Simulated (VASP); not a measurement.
Calculation: PBEsol GGA, VASP's PBE PAW potentials (set 64) (plane waves; VASP 6.6.1).

VASP ran on this input.

**KPOINTS**
```
Automatic
0
G
  13 13 13
0 0 0
```

**POSCAR**
```
RuAl
1
    0.0000000000     2.7188318656     2.7188318656
    2.7188318656     0.0000000000     2.7188318656
    2.7188318656     2.7188318656     0.0000000000
Ru Al
1 1
Direct
  0.0000000000   0.0000000000   0.0000000000
  0.2500000000   0.2500000000   0.2500000000
```

### INCAR
```
LASPH = .TRUE.   ! aspherical one-centre terms
LORBIT = 11
NELM = 100   ! most electronic steps
GGA = PS
PREC = Accurate
LCHARG = .TRUE.
ISMEAR = -5   ! tetrahedra, Bloechl
ALGO = Normal   ! blocked Davidson
LWAVE = .FALSE.
LREAL = .FALSE.
ENCUT = 400
LMAXMIX = 4   ! l cut-off of mixed one-centre charges
NEDOS = 601   ! DOS grid
EDIFF = 1E-7
SYSTEM = RuAl
ISIF = 2   ! forces and stress, cell fixed
```

POTCAR, in this order: Ru_pv Al (PBE.64 set). Program: vasp_std.

For a metal the tetrahedron method with Blöchl corrections gives inexact stress and forces.

Question: Estimate the energy per atom (σ→0), band gap (on the k-mesh).

Answer: 
```yaml
energy per atom (σ→0): -5.857 eV/atom
band gap (on the k-mesh): none (metal, semimetal or under 0.01 eV)
```

**OSZICAR**
```
...
DAV:   8    -0.117150109227E+02    0.53855E-02   -0.10843E-02  2196   0.109E+00    0.143E-01
DAV:   9    -0.117148695125E+02    0.14141E-03   -0.57934E-04  2236   0.240E-01    0.111E-01
DAV:  10    -0.117148900623E+02   -0.20550E-04   -0.28028E-05  2188   0.484E-02    0.328E-02
DAV:  11    -0.117148964213E+02   -0.63590E-05   -0.25459E-06  2568   0.132E-02    0.967E-03
DAV:  12    -0.117148949391E+02    0.14822E-05   -0.20157E-07  2104   0.309E-03    0.175E-03
DAV:  13    -0.117148952325E+02   -0.29337E-06   -0.70832E-09  1052   0.673E-04    0.215E-04
DAV:  14    -0.117148952100E+02    0.22453E-07   -0.14794E-09  1020   0.324E-04
   1 F= -.11714895E+02 E0= -.11714895E+02  d E =0.000000E+00
```

The structure was generated: RuAl was put into the zinc blende type (F-43m), which need not be its known phase. It was relaxed first, which changed the volume by -31 %. The electron count is odd and the run is not spin-polarised, which forces a metal.
